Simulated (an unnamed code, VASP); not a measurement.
# RuSe2: VASP beside the unnamed code, part 2 of 2

Aim: how closely do two programs agree when they are given the same cell, functional and k mesh? Of the first pair: The structure shown is the start of the unnamed-code relaxation below; VASP solves that cell, so the two are compared at the walk's first step.

VASP 6.6.1 and the unnamed code.

So far: The starting structure; the unnamed code: relaxation, LDA; VASP: single point, LDA, start cell, pair 1.

## 3. VASP: single point, LDA, start cell, pair 1 (continued)

Level of this step: LDA, no spin polarisation; plane waves and PAW (Ru_pv, Se) (VASP).

Numbers of over 12 decimals in the logs are rounded to 6 here.

OUTCAR, selected parts (step 3):

```text
ion  position               nearest neighbor table
   1  0.000  0.000  0.318-   3 2.61   3 2.61   3 2.61   2 2.61   2 2.61   2 2.61
   2  0.333  0.667  0.370-   1 2.61   1 2.61   1 2.61
   3  0.667  0.333  0.267-   1 2.61   1 2.61   1 2.61

  LATTYP: Found a hexagonal cell.
 ALAT       =     3.6540000000
 C/A-ratio  =     8.1956502463

 Subroutine GETGRP returns: Found 12 space group operations
 (whereof  6 operations were pure point group operations)

The static configuration has the point symmetry C_3v.
 The point group associated with its full space group is D_3d.

 Found      7 irreducible k-points:

   k-points           NKPTS =      7   k-points in BZ     NKDIM =      7   number of bands    NBANDS=     19

   dimension x,y,z NGX =    24 NGY =   24 NGZ =  196
   dimension x,y,z NGXF=    48 NGYF=   48 NGZF=  392

   ENCUT  =  400.0 eV  29.40 Ry    5.42 a.u.   5.96  5.96 48.84*2*pi/ulx,y,z

   NELECT =      26.0000    total number of electrons

 k-points in reciprocal lattice and weights: Automatic mesh
   0.00000000  0.00000000  0.00000000       0.028
   0.16666667  0.00000000  0.00000000       0.167
   0.33333333  0.00000000  0.00000000       0.167
   0.50000000  0.00000000  0.00000000       0.083
   0.16666667  0.16666667  0.00000000       0.167
   0.33333333  0.16666667  0.00000000       0.333
   0.33333333  0.33333333  0.00000000       0.056

 dipolmoment           0.000000      0.000000     -0.000002 electrons x Angstroem

 average (electrostatic) potential at core
       1 -83.1334       2 -67.9847       3 -67.9846

 E-fermi :  -3.4143

 k-point     1 :       0.0000    0.0000    0.0000
  band No.  band energies     occupation
    ...
     10      -4.7260      2.00000
     11      -4.7260      2.00000
     12      -4.0928      2.00000
     13      -3.4341      1.45801
     14      -3.4341      1.45800
     15      -0.8562      0.00000
     16      -0.8562      0.00000
     17       0.8190      0.00000
     18       1.5961      0.00000
     19       1.9472      0.00000

 k-point     2 :       0.1667    0.0000    0.0000
  band No.  band energies     occupation
    ...
      8      -6.7534      2.00000
      9      -5.7540      2.00000
     10      -5.0676      2.00000
     11      -4.5291      2.00000
     12      -4.4108      2.00000
     13      -3.3108      0.01126
     14      -3.2090      0.00007
     15      -1.8987      0.00000
     16      -1.0947      0.00000
     17       1.5867      0.00000
    ...

 k-point     3 :       0.3333    0.0000    0.0000
  band No.  band energies     occupation
    ...
      9      -6.7450      2.00000
     10      -5.1092      2.00000
     11      -5.0805      2.00000
     12      -4.7309      2.00000
     13      -3.4765      1.91459
     14      -3.3510      0.08096
     15      -1.6051      0.00000
     16      -1.1551      0.00000
     17       1.9958      0.00000
     18       2.7543      0.00000
    ...

  Total       -6.6580466     -6.6580474     -6.7296254      0.0000000      0.0000000      0.0000000
  in kB      -30.8061704    -30.8061738    -31.1373589      0.0000000      0.0000000      0.0000000
  external PRESSURE =     -30.9165677 kB  Pullay stress =       0.0000000 kB

  energy-cutoff  :      400.00
  volume of cell :      346.27
      direct lattice vectors                 reciprocal lattice vectors
     3.654000000  0.000000000  0.000000000     0.273672687  0.158004991  0.000000000
    -1.827000000  3.164457000  0.000000000     0.000000000  0.316009982  0.000000000
     0.000000000  0.000000000 29.946906000     0.000000000  0.000000000  0.033392431

 POSITION                                       TOTAL-FORCE (eV/Angst)
 -----------------------------------------------------------------------------------
      0.00000      0.00000      9.53673         0.000000      0.000000      0.000000
     -0.00000      2.10964     11.07345        -0.000000     -0.000000     -2.155722
      1.82700      1.05482      8.00000         0.000000      0.000000      2.155722
 -----------------------------------------------------------------------------------
    total drift:                               -0.000000     -0.000000     -0.000681

  FREE ENERGIE OF THE ION-ELECTRON SYSTEM (eV)
  ---------------------------------------------------
  free  energy   TOTEN  =       -18.3822518402 eV

  energy  without entropy=      -18.3671603494  energy(sigma->0) =      -18.37470609

 vacuum level on the upper side and lower side of the slab         1.938         1.938

 total charge
# of ion       s       p       d       tot
------------------------------------------
    1        0.291   6.186   5.905  12.383
    2        1.483   2.199   0.039   3.722
    3        1.483   2.199   0.039   3.722
--------------------------------------------------
tot          3.258  10.585   5.984  19.826

[... 3 further parts left out ...]
```

This run has no spin polarisation, so a moment on Ru, if there is one, isn't seen.

## 4. Comparison

Known differences besides the potentials themselves: the two LDA forms differ slightly; the unnamed code cuts the interaction across the vacuum, VASP repeats the sheet with a dipole correction (LDIPOL); the data sets hold 48 valence electrons in the unnamed code (on its default PAW (the set named soft_2) files) and 26 in VASP; the cutoff is 420 eV in the unnamed code and 400 eV in VASP; VASP's log shows a relativistic correction to its local exchange, the unnamed code's none. Total energies have different zeros and are not compared.

Forces (eV/Å; atoms numbered as in POSCAR):

```csv
atom,"unnamed code x, y, z","VASP x, y, z"
Ru1,"0.000, 0.000, 0.000","0.000, 0.000, 0.000"
Se2,"0.000, 0.000, -2.186","0.000, 0.000, -2.156"
Se3,"0.000, 0.000, 2.186","0.000, 0.000, 2.156"
```

The forces differ by 14 meV/Å r.m.s., which is 1.4 % of the r.m.s. force of 1.016 eV/Å (both taken over all components). Where the cell holds vacuum, a pressure given here is an average over it and none of the material.

## 5. The unnamed code: relaxation, LDA

This run makes the geometry at which the two programs are then compared.

The structure compared here is the end of the unnamed-code relaxation.

This is the run of step 2 again, met here at its other cell.

## 6. VASP: single point, LDA, relaxed cell, pair 2

The same cell, functional (in two slightly different forms), mesh and smearing now go to VASP, with its own data sets.

INCAR

```
SYSTEM = RuSe2
PREC = Accurate
ENCUT = 400
EDIFF = 1E-06
NELM = 120
ISMEAR = -1
SIGMA = 0.02
LREAL = .FALSE.
ALGO = Normal
GGA = CA
NBANDS = 19
LASPH = .TRUE.
LORBIT = 11
LWAVE = .FALSE.
LCHARG = .FALSE.
ISIF = 2
LDIPOL = .TRUE.
IDIPOL = 3
DIPOL = 0.5 0.5 0.318
LVHAR = .TRUE.
GGA_COMPAT = .FALSE.
NELMDL = -8
```

POSCAR

```
RuSe2
1.0
    3.4877834923      0.0000000000      0.0000000000
   -1.7438917461      3.0205091072      0.0000000000
    0.0000000000      0.0000000000     29.9469055630
Ru Se
1 2
Direct
    0.0000000000      0.0000000000      0.3184544851
    0.3333333333      0.6666666667      0.3651973607
    0.6666666667      0.3333333333      0.2717116095
```

KPOINTS

```
Automatic mesh
0
Gamma
6 6 1
0 0 0
```

The projector-augmented-wave data sets are Ru_pv and Se (LDA family, release 64).

Launch:

```sh
mpirun -np 1 vasp_std
```

The log of the run:

```text
[... set-up lines as in an earlier step ...]
 entering main loop
       N       E                     dE             d eps       ncg     rms          rms(c)
DAV:   1     0.121131481900E+03    0.12113E+03   -0.10715E+04   378   0.808E+02
DAV:   2    -0.973016165492E+01   -0.13086E+03   -0.12820E+03   373   0.181E+02
DAV:   3    -0.194707001761E+02   -0.97405E+01   -0.96068E+01   339   0.474E+01
DAV:   4    -0.196306618721E+02   -0.15996E+00   -0.15846E+00   352   0.655E+00
[...]
DAV:  23    -0.190324456696E+02   -0.58112E-05   -0.23748E-07   239   0.135E-03    0.429E-04
DAV:  24    -0.190324494549E+02   -0.37853E-05   -0.10869E-07   209   0.108E-03    0.769E-04
DAV:  25    -0.190324503380E+02   -0.88308E-06   -0.25828E-08   175   0.106E-03
   1 F= -.19032450E+02 E0= -.19025741E+02  d E =-.134194E-01
```

Parts of OUTCAR (step 6):

```text
  Total        0.0650062      0.0650062      0.0481295      0.0000000      0.0000000     -0.0000000
  in kB        0.3301289      0.3301289      0.2444221      0.0000000      0.0000000     -0.0000000
  external PRESSURE =       0.3015599 kB  Pullay stress =       0.0000000 kB

 POSITION                                       TOTAL-FORCE (eV/Angst)
 -----------------------------------------------------------------------------------
      0.00000      0.00000      9.53673         0.000000      0.000000      0.000000
     -0.00000      2.01367     10.93653        -0.000000      0.000000      0.053910
      1.74389      1.00684      8.13692         0.000000      0.000000     -0.053910
 -----------------------------------------------------------------------------------
    total drift:                               -0.000000      0.000000      0.000322

  FREE ENERGIE OF THE ION-ELECTRON SYSTEM (eV)
  ---------------------------------------------------
  free  energy   TOTEN  =       -19.0324503380 eV

  energy  without entropy=      -19.0190309507  energy(sigma->0) =      -19.02574064

[... 1 part as in an earlier step ...]

[... 2 further parts left out ...]
[key lines of the parts left out:]
E-fermi :  -3.0537
```

## 7. Comparison

What differs besides the data sets and the points named for the pairs above, as far as they apply: the data sets hold 48 valence electrons in the unnamed code (on its default PAW (the set named soft_2) files) and 26 in VASP. Total energies have different zeros and are not compared.

Forces (eV/Å; atoms numbered as in POSCAR):

```csv
atom,"unnamed code x, y, z","VASP x, y, z"
Ru1,"0.000, 0.000, 0.000","0.000, 0.000, 0.000"
Se2,"0.000, 0.000, 0.001","0.000, 0.000, 0.054"
Se3,"0.000, 0.000, -0.001","0.000, 0.000, -0.054"
```

The forces differ by 25 meV/Å r.m.s., where the r.m.s. force is 0.001 eV/Å in the unnamed code and 0.025 eV/Å in VASP: the atoms lie near their places of rest in the unnamed code, so a percentage would say little (all taken over all components). Where the cell holds vacuum, a pressure given here is an average over it and none of the material.

## 8. What came out

| Property | Result |
| --- | --- |
| r.m.s. force difference (single point, LDA, start cell, pair 1) | 1.4 % of the r.m.s. force |
| r.m.s. force difference (single point, LDA, relaxed cell, pair 2) | 25 meV/Å |

The r.m.s. force difference is 25 meV/Å (single point, LDA, relaxed cell, pair 2), beyond the 12 meV/Å picked in this series as the mark of a large difference. The data sets hold unlike numbers of valence electrons (48 in the unnamed code and 26 in VASP), so part of the differences may come from the potentials. What causes the difference of the single point, LDA, relaxed cell, pair 2 pair stays open here. Such differences can come from data sets, numerical settings and the points named under the comparisons, not from the functional's error against experiment.

[Lines on the potential files, build, host, timing and source positions are cut from VASP's logs without a mark.]

[Logs are printed without paths, hosts, clocks, repeated set-up lines and the standing remarks that a program may print on its own settings, such as how far it seeks lower states.]

[Hosts, paths, dates, database ids (printed as entryN), source tags and the programs' standing remarks are cut or masked in the printed files.]

[VASP runs that did not converge can be left out without a line of their own.]
